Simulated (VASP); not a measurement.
# CeSi2Pt2 (I4/mmm) in VASP: notebook

CeSi2Pt2 is run at these levels: r2SCAN; tasks: single point, relaxation of cell and atoms.

Everything below comes from runs of VASP 6.6.1. Logs are shortened: lines on timing, memory, paths and dates and some standing lists are left out, and cuts for length are marked.

## Step 1: The cell of the first run

The structure is tetragonal, space group I4/mmm (No. 139). Conventional cell: a = 4.200 Å, b = 4.200 Å, c = 9.956 Å, α = 90.00°, β = 90.00°, γ = 90.00°. Within 3.2 Å of Si (site symmetry 4mm) lie 1 Si at 2.37 Å and 4 Pt at 2.47 Å and 4 Ce at 3.20 Å. Ce (site symmetry 4/mmm) has 10 Si at 3.20 to 3.79 Å and 8 Pt at 3.26 Å and 4 Ce at 4.20 Å within 4.3 Å. Pt (site symmetry -4m2) has 4 Si at 2.47 Å and 4 Pt at 2.97 Å and 4 Ce at 3.26 Å within 3.3 Å.

## Step 2: Single point, r2SCAN

Input file POSCAR:

```
CeSi2Pt2
1.0
    0.0000000000      4.2000901611      0.0000002052
    4.2000901611      0.0000000000      0.0000002052
    2.1000453238      2.1000453238     -4.9779244163
Si Ce Pt
2 1 2
Direct
    0.3810615430      0.3810615430      0.2378769139
    0.6189384570      0.6189384570      0.7621230861
    0.0000000000      0.0000000000      0.0000000000
    0.7500000000      0.2500000000      0.5000000000
    0.2500000000      0.7500000000      0.5000000000
```

Input file INCAR.step1:

```
PREC = Accurate ; ENCUT = 520
ISMEAR = -1 ; SIGMA = 0.1
LREAL = False ; LASPH = True
NELM = 100 ; NBANDS = 28
GGA = PE ; ALGO = Normal
EDIFF = 1E-4 ; LWAVE = True
LCHARG = False
```

Input file INCAR.step2:

```
PREC = Accurate ; ENCUT = 520
EDIFF = 1E-7 ; ISMEAR = -1
SIGMA = 0.1 ; LREAL = False
LASPH = True ; NELM = 100
ALGO = Normal ; ISIF = 2
LWAVE = False ; LCHARG = False
METAGGA = R2SCAN ; LMIXTAU = True
NBANDS = 28 ; ISTART = 1
```

Input file KPOINTS:

```
Automatic mesh
0
Gamma
  6 6 6
```

Potentials or basis: VASP PAW PBE potentials, release 64 (Si, Ce, Pt).

Started as:

```
$ cat potpaw_PBE.64/Si/POTCAR potpaw_PBE.64/Ce/POTCAR potpaw_PBE.64/Pt/POTCAR > POTCAR
$ cp INCAR.step1 INCAR
$ mpirun -np 1 vasp_std > vasp.out
$ cp INCAR.step2 INCAR
$ mpirun -np 1 vasp_std > vasp.out
```

OUTCAR:

```text
PREC = Accurate
   ENCUT = 520
   EDIFF = 1E-7
   ISMEAR = -1
   LREAL = False
   LASPH = True
   NELM = 100
   ISIF = 2
   METAGGA = R2SCAN
   ISTART = 1

 ion  position               nearest neighbor table
   1  0.381  0.381  0.238-   2 2.37   5 2.47   4 2.47   4 2.47   5 2.47
   2  0.619  0.619  0.762-   1 2.37   4 2.47   5 2.47   4 2.47   5 2.47
   3  0.000  0.000  0.000-   4 3.26   5 3.26   4 3.26   5 3.26   4 3.26   5 3.26   4 3.26   5 3.26

   4  0.750  0.250  0.500-   1 2.47   2 2.47   2 2.47   1 2.47   5 2.97   5 2.97   5 2.97   5 2.97
                             3 3.26   3 3.26   3 3.26   3 3.26
   5  0.250  0.750  0.500-   1 2.47   2 2.47   2 2.47   1 2.47   4 2.97   4 2.97   4 2.97   4 2.97
                             3 3.26   3 3.26   3 3.26   3 3.26

  LATTYP: Found a body centered tetragonal cell.
 ALAT       =     4.2000901611
 C/A-ratio  =     2.3703894110

  Lattice vectors:

 A1 = (  -2.1000453238,   2.1000448373,   4.9779246215)
 A2 = (   2.1000448373,  -2.1000453238,   4.9779246215)
 A3 = (   2.1000453238,   2.1000453238,  -4.9779244163)

Analysis of symmetry for initial positions (statically):
=====================================================================
 Subroutine PRICEL returns:
 Original cell was already a primitive cell.

 Routine SETGRP: Setting up the symmetry group for a
 body centered tetragonal supercell.

 Subroutine GETGRP returns: Found 16 space group operations
 (whereof 16 operations were pure point group operations)
 out of a pool of 16 trial point group operations.

The static configuration has the point symmetry D_4h.

Analysis of symmetry for dynamics (positions and initial velocities):
=====================================================================
 Subroutine PRICEL returns:
 Original cell was already a primitive cell.

 Routine SETGRP: Setting up the symmetry group for a
 body centered tetragonal supercell.

 Subroutine GETGRP returns: Found 16 space group operations
 (whereof 16 operations were pure point group operations)
 out of a pool of 16 trial point group operations.

The dynamic configuration has the point symmetry D_4h.

 Subroutine INISYM returns: Found 16 space group operations
 (whereof 16 operations are pure point group operations),
 and found     1 'primitive' translations

----------------------------------------------------------------------------------------

                                     Primitive cell
[... 97 lines left out ...]
   EDIFF  = 0.1E-06   stopping-criterion for ELM
   LREAL  =      F    real-space projection
   EDIFFG = 0.1E-05   stopping-criterion for IOM
   NSW    =      0    number of steps for IOM
   IBRION =     -1    ionic relax: 0-MD 1-quasi-New 2-CG
   NFREE  =      0    steps in history (QN), initial steepest desc. (CG)
   ISIF   =      2    stress and relaxation
   ISYM   =      2    0-nonsym 1-usesym 2-fastsym
   POTIM  = 0.5000    time-step for ionic-motion
   TEBEG  =    0.0;   TEEND  =   0.0 temperature during run
   PSTRESS=    0.0 pullay stress
   NELECT =      40.0000    total number of electrons
   NUPDOWN=      -1.0000    fix difference up-down
   EMIN   =  10.00;   EMAX   =-10.00  energy-range for DOS
   EFERMI =   0.00;   METHOD = LEGACY
   ISMEAR =    -1;   SIGMA  =   0.10  broadening in eV -4-tet -1-fermi 0-gaus
   EFERMI_NEDOS =   21; number of points for ismear=-14 and -15
   IALGO  =     38    algorithm
   IMIX   =      4    mixing-type and parameters
     AMIX     =   0.40;   BMIX     =  1.00
     AMIX_MAG =   1.60;   BMIX_MAG =  1.00
  volume/ion in A,a.u.               =      17.56       118.52
  Fermi-wavevector in a.u.,A,eV,Ry     =   1.259620  2.380337 21.587592  1.586643
  Thomas-Fermi vector in A             =   2.393171
   LORBIT       =      0    0 simple, 1 ext, 2 COOP (PROOUT), +10 PAW based schemes
   METAGGA = R2SCAN    functional components
   LHFCALC =     F    Hartree Fock is set to
   AEXX    =    0.0000 exact exchange contribution
   IVDW    =     0    specifies the selected vdW correction
   LEPSILON=     F    determine dielectric tensor
   LRPA    =     F    only Hartree local field effects (RPA)
 non-spin polarized calculation
  energy-cutoff  :      520.00
  volume of cell :       87.81
 maximum number of plane-waves:      2384
   NGX = 15   NGY = 15   NGZ = 21

 number of electron      40.0000000 magnetization

 Free energy of the ion-electron system (eV)
  ---------------------------------------------------
  ext. energy  EPLUGINS =         0.00000000
  ---------------------------------------------------
  free energy    TOTEN  =      -156.75100025 eV

  energy without entropy =     -156.56568890  energy(sigma->0) =     -156.65834458

 E-fermi :   9.9701     XC(G=0): -12.6690

 val. band max:        9.9551195270   @ k =   0.1667  -0.0000  -0.0000
 cond. band min:       9.9817909449   @ k =  -0.1667  -0.3333   0.1667
 fundamental gap:      0.0266714180
 Fermi energy:         9.9701346351

 k-point     1 :       0.0000    0.0000    0.0000
  band No.  band energies     occupation
      1     -25.9271      2.00000
      2      -8.3481      2.00000
      3      -8.1758      2.00000
      4      -8.1757      2.00000
      5      -1.9777      2.00000
      6       1.1885      2.00000
[... 733 lines left out ...]
     27      11.1929      0.00001
     28      11.7024      0.00000

 [... further k-points ...]

------------------------ aborting loop because EDIFF is reached ----------------------------------------

  FORCE on cell =-STRESS in cart. coord.  units (eV):
  Direction    XX          YY          ZZ          XY          YZ          ZX
  --------------------------------------------------------------------------------------
  -------------------------------------------------------------------------------------
  Total        0.0013872      0.0013872     -0.0895208     -0.0000000      0.0000000      0.0000000
  in kB        0.0253093      0.0253093     -1.6333115     -0.0000000      0.0000001      0.0000001
  external PRESSURE =      -0.5275643 kB  Pullay stress =       0.0000000 kB

 VOLUME and BASIS-vectors are now :
 -----------------------------------------------------------------------------
  energy-cutoff  :      520.00
  volume of cell :       87.81
      direct lattice vectors                 reciprocal lattice vectors
     0.000000000  4.200090161  0.000000205    -0.000000005  0.238090122  0.100443477
     4.200090161  0.000000000  0.000000205     0.238090122 -0.000000005  0.100443477
     2.100045324  2.100045324 -4.977924416     0.000000010  0.000000010 -0.200886931

 POSITION                                       TOTAL-FORCE (eV/Angst)
 -----------------------------------------------------------------------------------
      2.10005      2.10005     -1.18413        -0.000000     -0.000000      0.022515
      4.20009      4.20009     -3.79379         0.000000      0.000000     -0.022515
      0.00000      0.00000      0.00000         0.000000      0.000000     -0.000000
      2.10005      4.20009     -2.48896        -0.000000     -0.000000     -0.000000
      4.20009      2.10005     -2.48896         0.000000      0.000000      0.000000
 -----------------------------------------------------------------------------------
    total drift:                               -0.000000     -0.000000     -0.000000

  FREE ENERGIE OF THE ION-ELECTRON SYSTEM (eV)
  ---------------------------------------------------
  free  energy   TOTEN  =      -156.7510002542 eV

  energy  without entropy=     -156.5656889003  energy(sigma->0) =     -156.65834458
```

OUTCAR.step1:

```text
PREC = Accurate
   ENCUT = 520
   ISMEAR = -1
   LREAL = False
   LASPH = True
   NELM = 100
[... 978 lines left out ...]
      0.00000      0.00000      0.00000         0.000000      0.000000      0.000000
      2.10005      4.20009     -2.48896        -0.000000      0.000000      0.000000
      4.20009      2.10005     -2.48896        -0.000000     -0.000000      0.000000
 -----------------------------------------------------------------------------------
    total drift:                               -0.000000     -0.000000     -0.000000

  FREE ENERGIE OF THE ION-ELECTRON SYSTEM (eV)
  ---------------------------------------------------
  free  energy   TOTEN  =       -34.0634229757 eV

  energy  without entropy=      -33.8384057513  energy(sigma->0) =      -33.95091436
```

OSZICAR.step1:

```text
N       E                     dE             d eps       ncg     rms          rms(c)
DAV:   1     0.287937273431E+03    0.28794E+03   -0.17459E+04  1680   0.160E+03
DAV:   2     0.110655803989E+02   -0.27687E+03   -0.25883E+03  1920   0.318E+02
DAV:   3    -0.343265871485E+02   -0.45392E+02   -0.41364E+02  2400   0.109E+02
[... 11 lines left out ...]
DAV:  15    -0.340648983180E+02    0.37378E-03   -0.16958E-03  2212   0.260E-01    0.930E-01
DAV:  16    -0.340649784192E+02   -0.80101E-04   -0.12939E-03  2552   0.219E-01    0.744E-01
DAV:  17    -0.340635326732E+02    0.14457E-02   -0.43735E-03  2336   0.359E-01    0.153E-01
DAV:  18    -0.340636896739E+02   -0.15700E-03   -0.21308E-04  1240   0.117E-01    0.218E-01
DAV:  19    -0.340634394643E+02    0.25021E-03   -0.24513E-04  1392   0.134E-01    0.629E-02
DAV:  20    -0.340634229757E+02    0.16489E-04   -0.11118E-04   884   0.651E-02
   1 F= -.34063423E+02 E0= -.33950914E+02  d E =-.225017E+00
```

Run time: 4.6 min. Hardware: 1 thread of Intel Xeon Platinum 8559C (Emerald Rapids), shared host; peak memory 0.28 GiB.

What came out:

```
Free energy            : -156.7510 eV
Pressure               : -0.1 GPa
Largest force          : 0.023 eV/Å
Band gap on the k mesh : zero (bands 20 and 21 overlap by 0.58 eV)
```

Forces in eV/Å, atoms in the order of the input:
```
Si   0.000  0.000  0.023
Si   0.000  0.000 -0.023
Ce   0.000  0.000  0.000
Pt   0.000  0.000  0.000
Pt   0.000  0.000  0.000
```

Stress tensor (GPa, compression positive):
```
 0.00  0.00  0.00
 0.00  0.00  0.00
 0.00  0.00 -0.16
```

Caveat: the PAW data sets were made with another functional, which shifts forces and pressure a little; spin-orbit coupling is left out, which moves the levels of the heavy elements; semilocal functionals describe open f shells poorly, which spoils levels, moments and volumes. Spin polarisation is off, so any magnetic state and its effect on volume and gap are missing.

## Step 3: Relaxation of cell and atoms, r2SCAN

This run uses another cell than the first one, of 18.20 Å³/atom.

Input file POSCAR:

```
CeSi2Pt2
1.0
    0.0000000000      4.2167090000      0.0000000000
    4.2167090000      0.0000000000      0.0000000000
    2.1083550000      2.1083550000     -5.1167960000
Si Ce Pt
2 1 2
Direct
    0.3700000000      0.3700000000      0.2600000000
    0.6300000000      0.6300000000      0.7400000000
    0.0000000000      0.0000000000      0.0000000000
    0.7500000000      0.2500000000      0.5000000000
    0.2500000000      0.7500000000      0.5000000000
```

Input file INCAR.step1:

```
  ALGO = Normal
  EDIFF = 1E-4
  ENCUT = 600
  GGA = PE
  ISMEAR = -1
  LASPH = T
  LCHARG = F
  LREAL = F
  LWAVE = T
  NELM = 60
  PREC = Accurate
  SIGMA = 0.1
```

Input file INCAR.step2:

```
  ALGO = Normal
  EDIFF = 1E-6
  EDIFFG = -0.01
  ENCUT = 600
  IBRION = 2
  ISIF = 3
  ISMEAR = -1
  ISTART = 1
  LASPH = T
  LCHARG = F
  LMIXTAU = T
  LREAL = F
  LWAVE = F
  METAGGA = R2SCAN
  NELM = 60
  NSW = 60
  PREC = Accurate
  SIGMA = 0.1
```

Input file KPOINTS:

```
k-points
0
Gamma
  6 6 6
```

Potentials or basis: VASP PAW PBE potentials, release 64 (Si, Ce, Pt).

Started as:

```
$ cat potpaw_PBE.64/Si/POTCAR potpaw_PBE.64/Ce/POTCAR potpaw_PBE.64/Pt/POTCAR > POTCAR
$ cp INCAR.step1 INCAR
$ mpirun -np 1 vasp_std > vasp.out
$ cp INCAR.step2 INCAR
$ mpirun -np 1 vasp_std > vasp.out
```

OUTCAR:

```text
EDIFF = 1E-6
   EDIFFG = -0.01
   ENCUT = 600
   IBRION = 2
   ISIF = 3
   ISMEAR = -1
   ISTART = 1
   LASPH = T
   LREAL = F
   METAGGA = R2SCAN
   NELM = 60
   NSW = 60
   PREC = Accurate

 ion  position               nearest neighbor table
   1  0.370  0.370  0.260-   5 2.44   4 2.44   4 2.44   5 2.44   2 2.66
   2  0.630  0.630  0.740-   5 2.44   4 2.44   4 2.44   5 2.44   1 2.66
   3  0.000  0.000  0.000-   4 3.32   5 3.32   4 3.32   5 3.32   4 3.32   5 3.32   4 3.32   5 3.32

   4  0.750  0.250  0.500-   1 2.44   2 2.44   2 2.44   1 2.44   5 2.98   5 2.98   5 2.98   5 2.98
                             3 3.32   3 3.32   3 3.32   3 3.32
   5  0.250  0.750  0.500-   1 2.44   2 2.44   2 2.44   1 2.44   4 2.98   4 2.98   4 2.98   4 2.98
                             3 3.32   3 3.32   3 3.32   3 3.32

  LATTYP: Found a body centered tetragonal cell.
 ALAT       =     4.2167090000
 C/A-ratio  =     2.4269144492

  Lattice vectors:

 A1 = (  -2.1083550000,   2.1083540000,   5.1167960000)
 A2 = (   2.1083540000,  -2.1083550000,   5.1167960000)
 A3 = (   2.1083550000,   2.1083550000,  -5.1167960000)

Analysis of symmetry for initial positions (statically):
=====================================================================
 Subroutine PRICEL returns:
 Original cell was already a primitive cell.

[... 181 lines left out ...]
  Direction    XX          YY          ZZ          XY          YZ          ZX
  --------------------------------------------------------------------------------------
  -------------------------------------------------------------------------------------
  Total        0.2438191      0.2438191     -3.1196850     -0.0000000      0.0000003      0.0000003
  in kB        4.2937121      4.2937121    -54.9383952     -0.0000000      0.0000054      0.0000054
  external PRESSURE =     -15.4503237 kB  Pullay stress =       0.0000000 kB
[... 104 lines left out ...]
--------------------------------------- Ionic step        4  -------------------------------------------

 number of electron      40.0000002 magnetization

 E-fermi :  10.0248     XC(G=0): -12.6782

 val. band max:       10.0120123958   @ k =   0.1667   0.0000   0.0000
 cond. band min:      10.0402493279   @ k =  -0.1667  -0.3333   0.1667
 fundamental gap:      0.0282369321
 Fermi energy:        10.0247863230

 k-point     1 :       0.0000    0.0000    0.0000
  band No.  band energies     occupation
      1     -25.8822      2.00000
      2      -8.3101      2.00000
      3      -8.1359      2.00000
      4      -8.1359      2.00000
      5      -1.9788      2.00000
      6       1.1515      2.00000
[... 833 lines left out ...]
--------------------------------------- Ionic step        9  -------------------------------------------

 number of electron      40.0000003 magnetization

 Free energy of the ion-electron system (eV)
  ---------------------------------------------------
  ext. energy  EPLUGINS =         0.00000000
  ---------------------------------------------------
  free energy    TOTEN  =      -156.75215188 eV

  energy without entropy =     -156.57218633  energy(sigma->0) =     -156.66216911

 E-fermi :   9.9579     XC(G=0): -12.6640

 val. band max:        9.9403320574   @ k =   0.1667   0.0000   0.0000
 cond. band min:       9.9681116099   @ k =  -0.1667  -0.3333   0.1667
 fundamental gap:      0.0277795525
 Fermi energy:         9.9578924217

 k-point     1 :       0.0000    0.0000    0.0000
  band No.  band energies     occupation
      1     -25.9420      2.00000
      2      -8.3606      2.00000
      3      -8.1898      2.00000
      4      -8.1898      2.00000
      5      -1.9835      2.00000
      6       1.1869      2.00000
[... 671 lines left out ...]
  FREE ENERGIE OF THE ION-ELECTRON SYSTEM (eV)
  ---------------------------------------------------
  free  energy   TOTEN  =      -156.7521518844 eV

  energy  without entropy=     -156.5721863345  energy(sigma->0) =     -156.66216911

 reached required accuracy - stopping structural energy minimisation
```

Run time: 32 min. Hardware: 1 thread of Intel Xeon Platinum 8559C (Emerald Rapids), shared host; peak memory 0.35 GiB.

Results:

```
Free energy                           : -156.7522 eV
Relaxed volume                        : 17.58 Å³/atom
Relaxed cell                          : a = 4.204 Å, b = 4.204 Å, c = 5.794 Å, α = 68.73°, β = 68.73°, γ = 90.00°
Space group after relaxing (to 0.1 Å) : I4/mmm (No. 139)
Energy gained by relaxing             : 40.5 meV/atom
Ionic steps                           : 9
Pressure after relaxing               : 0.0 GPa
Band gap on the k mesh                : zero (bands 20 and 21 overlap by 0.58 eV)
```

The path:
```tsv
step	energy change (eV)	largest force (eV/Å)	pressure (GPa)	volume (Å³)
1	0.0000	1.1169	-1.55	90.98
2	-0.1619	0.7290	0.31	88.66
3	-0.1846	0.2525	2.00	87.34
4	-0.1856	0.3525	1.67	87.57
5	-0.1772	0.3104	-2.96	89.72
6	-0.1943	0.0732	-0.31	88.46
7	-0.1987	0.0480	-0.22	88.28
8	-0.2023	0.0082	0.06	87.81
9	-0.2024	0.0002	0.00	87.88
```

Final structure:
```yaml
crystal:
  lattice:
    - [0.00000, 4.20371, 0.00000]
    - [4.20371, 0.00000, 0.00000]
    - [2.10186, 2.10186, -4.97326]
  atoms:
    - { symbol: Si, position: [0.38105, 0.38105, 0.23790] }
    - { symbol: Si, position: [0.61895, 0.61895, 0.76210] }
    - { symbol: Ce, position: [0.00000, 0.00000, 0.00000] }
    - { symbol: Pt, position: [0.75000, 0.25000, 0.50000] }
    - { symbol: Pt, position: [0.25000, 0.75000, 0.50000] }
```

Caveat: the highest band is partly filled, so the run has too few bands; the PAW data sets were made with another functional, which shifts forces and pressure a little; spin-orbit coupling is left out, which moves the levels of the heavy elements; semilocal functionals describe open f shells poorly, which spoils levels, moments and volumes.

The gap in the log of VASP goes by the Fermi energy; the results here count the filled bands.